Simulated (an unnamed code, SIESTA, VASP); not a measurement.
# Ta2Co (I4/mcm, 6 atoms in the cell) computed with different codes at matched settings

Self-consistent single point.

```xyz
6
Lattice="-3.0421 3.0421 2.4828 3.0421 -3.0421 2.4828 3.0421 3.0421 -2.4828" Properties=species:S:1:pos:R:3 pbc="T T T"
Ta     4.0238     0.9817     0.0000
Ta    -0.9817     2.0604     2.4828
Ta     2.0604     0.9817     2.4828
Ta     0.9817     2.0604     0.0000
Co     0.0000     0.0000     3.7241
Co     0.0000     0.0000     1.2414
```

Shared settings, as the unnamed code writes them: kpoints.mp_grid.grid = 6 6 6; magnetization.spin_orbit = true; scf.occupations.method = fermi_dirac; scf.occupations.width = 0.1 eV. Potentials and cutoffs stand in the table.

```json
[
 {"code": "SIESTA", "model": "GGA PBEsol with spin-orbit coupling, numerical atomic orbitals DZP, PseudoDojo PBEsol fully relativistic norm-conserving potentials (rewritten from UPF to PSML)", "pressure (GPa)": "–", "largest force (eV/Å)": "0.063", "cutoff": "grid 300 Ry"},
 {"code": "VASP", "model": "PBEsol, spin-orbit coupling, VASP's PBE PAW potentials (set 64)", "pressure (GPa)": "-4.25", "largest force (eV/Å)": "0.004", "cutoff": "300 eV"},
 {"code": "unnamed code", "model": "PBEsol with spin-orbit coupling, PAW files made with PBE", "pressure (GPa)": "-4.12", "largest force (eV/Å)": "0.016", "cutoff": "default"}
]
```

A dash marks a value that a program does not give, or that is left out as unsure.

The spread over the programs that give each value: pressure within 0.13 GPa; largest force within 0.059 eV/Å.

SIESTA uses small atom-centred bases, whose incompleteness enters pressures, forces and empty levels differently from a plane-wave cutoff. The unnamed code's pressure is given at a fixed set of plane waves, as the other plane-wave codes print theirs; with its correction for the finite basis it is -3.98 GPa.

VASP's run is marked for a possible Pulay error in its stress at this cutoff; no cutoff test was made.

The starting cell comes from a database of computed structures (which also holds hypothetical and non-ambient phases and stackings), without a prior relaxation at this level.

Keys are those of the unnamed code.
